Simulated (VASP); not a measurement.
Output of a VASP run:

**OUTCAR**
```
 ion  position               nearest neighbor table
   1  0.000  0.000  0.000-   2 2.71   2 2.71   2 2.71   2 2.71   2 2.71   2 2.71
   2  0.500  0.500  0.500-   1 2.71   1 2.71   1 2.71   1 2.71   1 2.71   1 2.71
  LATTYP: Found a face centered cubic cell.
 ALAT       =     5.4164068806
 Subroutine PRICEL returns:
 Original cell was already a primitive cell.
 Subroutine GETGRP returns: Found 48 space group operations
The static configuration has the point symmetry O_h .
The dynamic configuration has the point symmetry O_h .
 Subroutine INISYM returns: Found 48 space group operations
 Subroutine IBZKPT returns following result:
 Found     29 irreducible k-points:

 Following reciprocal coordinates:
            Coordinates               Weight
  0.000000  0.000000  0.000000      1.000000
  0.125000  0.000000  0.000000      8.000000
  0.250000  0.000000  0.000000      8.000000
  0.375000  0.000000  0.000000      8.000000
  0.500000  0.000000  0.000000      4.000000
  0.125000  0.125000  0.000000      6.000000
  0.250000  0.125000  0.000000     24.000000
  0.375000  0.125000  0.000000     24.000000
  0.500000  0.125000  0.000000     24.000000
 -0.375000  0.125000  0.000000     24.000000
 -0.250000  0.125000  0.000000     24.000000
 -0.125000  0.125000  0.000000     12.000000
  0.250000  0.250000  0.000000      6.000000
  0.375000  0.250000  0.000000     24.000000
  0.500000  0.250000  0.000000     24.000000
 -0.375000  0.250000  0.000000     24.000000
 -0.250000  0.250000  0.000000     12.000000
  0.375000  0.375000  0.000000      6.000000
  0.500000  0.375000  0.000000     24.000000
 -0.375000  0.375000  0.000000     12.000000
  0.500000  0.500000  0.000000      3.000000
  0.375000  0.250000  0.125000     24.000000
  0.500000  0.250000  0.125000     48.000000
 -0.375000  0.250000  0.125000     24.000000
  0.500000  0.375000  0.125000     24.000000
 -0.375000  0.375000  0.125000     48.000000
 -0.250000  0.375000  0.125000     24.000000
 -0.375000  0.500000  0.125000     12.000000
 -0.250000  0.500000  0.250000      6.000000
   k-points           NKPTS =     29   k-points in BZ     NKDIM =     29   number of bands    NBANDS=      8
   number of dos      NEDOS =    301   number of ions     NIONS =      2
   total plane-waves  NPLWV =  21952
   dimension x,y,z NGX =    28 NGY =   28 NGZ =   28
   dimension x,y,z NGXF=    56 NGYF=   56 NGZF=   56
   ions per type =               1   1
   PREC   = accura    normal or accurate (medium, high low for compatibility)
   ISTART =      0    job   : 0-new  1-cont  2-samecut
   ICHARG =      2    charge: 1-file 2-atom 10-const
   ISPIN  =      1    spin polarized calculation?
   LNONCOLLINEAR =      F non collinear calculations
   LSORBIT =      F    spin-orbit coupling
   INIWAV =      1    electr: 0-lowe 1-rand  2-diag
   ENCUT  =  520.0 eV  38.22 Ry    6.18 a.u.   7.12  7.12  7.12*2*pi/ulx,y,z
   NELM   =    100;   NELMIN=  2; NELMDL= -5     # of ELM steps
   EDIFF  = 0.1E-06   stopping-criterion for ELM
   LREAL  =      F    real-space projection
   NLSPLINE    = F    spline interpolate recip. space projectors
   LMAXMIX     =    4 max onsite mixed and CHGCAR
   VOSKOWN=      0    Vosko Wilk Nusair interpolation
   EDIFFG = 0.1E-05   stopping-criterion for IOM
   NSW    =      0    number of steps for IOM
   NBLOCK =      1;   KBLOCK =      1    inner block; outer block
   IBRION =     -1    ionic relax: 0-MD 1-quasi-New 2-CG
   NFREE  =      0    steps in history (QN), initial steepest desc. (CG)
   ISIF   =      2    stress and relaxation
   ISYM   =      2    0-nonsym 1-usesym 2-fastsym
   TEIN   =    0.0    initial temperature
   TEBEG  =    0.0;   TEEND  =   0.0 temperature during run
   SMASS  =  -3.00    Nose mass-parameter (am)
   PSTRESS=    0.0 pullay stress
   NELECT =       8.0000    total number of electrons
   EFERMI =   0.00;   METHOD = LEGACY
   ISMEAR =     0;   SIGMA  =   0.05  broadening in eV -4-tet -1-fermi 0-gaus
   IALGO  =     38    algorithm
...
```

File OSZICAR:
```
       N       E                     dE             d eps       ncg     rms          rms(c)
DAV:   1     0.283016506454E+02    0.28302E+02   -0.37214E+03   472   0.818E+02
DAV:   2    -0.387838328216E+01   -0.32180E+02   -0.31330E+02   568   0.101E+02
DAV:   3    -0.505033146785E+01   -0.11719E+01   -0.11719E+01   552   0.266E+01
DAV:   4    -0.505481386078E+01   -0.44824E-02   -0.44824E-02   728   0.190E+00
DAV:   5    -0.505481654587E+01   -0.26851E-05   -0.26851E-05   592   0.404E-02    0.300E+00
DAV:   6    -0.480910136511E+01    0.24572E+00   -0.53156E-01   496   0.348E+00    0.190E+00
DAV:   7    -0.477493684381E+01    0.34165E-01   -0.22054E-01   576   0.240E+00    0.924E-01
DAV:   8    -0.477600458690E+01   -0.10677E-02   -0.83579E-03   544   0.774E-01    0.220E-01
DAV:   9    -0.477599188019E+01    0.12707E-04   -0.88351E-05   696   0.774E-02    0.149E-01
DAV:  10    -0.477600769716E+01   -0.15817E-04   -0.19685E-04   544   0.758E-02    0.320E-02
DAV:  11    -0.477599902913E+01    0.86680E-05   -0.32263E-05   536   0.293E-02    0.125E-02
DAV:  12    -0.477599901118E+01    0.17948E-07   -0.35588E-06   568   0.110E-02    0.711E-04
DAV:  13    -0.477599900818E+01    0.29978E-08   -0.27150E-08   416   0.133E-03
   1 F= -.47759990E+01 E0= -.47759990E+01  d E =-.201373E-15
```

OUTCAR:
```
------------------------ aborting loop because EDIFF is reached ----------------------------------------
  FORCE on cell =-STRESS in cart. coord.  units (eV):
  Direction    XX          YY          ZZ          XY          YZ          ZX
  --------------------------------------------------------------------------------------
  Total        0.4970715      0.4970715      0.4970715      0.0000000      0.0000000      0.0000000
  in kB       20.0472855     20.0472855     20.0472855      0.0000000      0.0000000      0.0000000
  external PRESSURE =      20.0472855 kB  Pullay stress =       0.0000000 kB
  volume of cell :       39.73
      direct lattice vectors                 reciprocal lattice vectors
     0.000000000  2.708203440  2.708203440    -0.184624239  0.184624239  0.184624239
     2.708203440  0.000000000  2.708203440     0.184624239 -0.184624239  0.184624239
     2.708203440  2.708203440  0.000000000     0.184624239  0.184624239 -0.184624239
 POSITION                                       TOTAL-FORCE (eV/Angst)
 -----------------------------------------------------------------------------------
      0.00000      0.00000      0.00000         0.000000     -0.000000     -0.000000
      2.70820      2.70820      2.70820        -0.000000      0.000000      0.000000
 -----------------------------------------------------------------------------------
    total drift:                                0.000000      0.000000      0.000000
  FREE ENERGIE OF THE ION-ELECTRON SYSTEM (eV)
  ---------------------------------------------------
  free  energy   TOTEN  =        -4.7759990082 eV

  energy  without entropy=       -4.7759990082  energy(sigma->0) =       -4.77599901
```
(Selected blocks of OUTCAR.)

### POSCAR
```
MgSe
1
    0.0000000000     2.7082034403     2.7082034403
    2.7082034403     0.0000000000     2.7082034403
    2.7082034403     2.7082034403     0.0000000000
Mg Se
1 1
Direct
  1.0000000000   0.0000000000   1.0000000000
  0.5000000000   0.5000000000   0.5000000000
```

Task: Reconstruct the remaining input files.

Result: One answer among several that fit: the input of the run itself, vdW-DF-cx, plane waves, VASP's PBE PAW potentials (set 64).

**KPOINTS**
```
Regular mesh
0
Gamma
8 8 8
```

### INCAR
```
! general
SYSTEM   = MgSe
PREC     = Accurate
ENCUT    = 520
LREAL    = .False.
LASPH    = .True.

! electronic loop
EDIFF    = 1E-7
NELM     = 100
ALGO     = Normal
LMAXMIX  = 4

! smearing
ISMEAR   = 0
SIGMA    = 0.05

! functional
GGA      = CX
LUSE_VDW = .True.
AGGAC    = 0.0

! ions
ISIF     = 2

! output
LWAVE    = .False.
LCHARG   = .False.
```

POTCAR, in this order: Mg Se (PBE.64 set). Program: vasp_std.

The compound is MgSe in the rock salt structure. This cell is one point of a volume scan, at 0.97 of the reference volume.
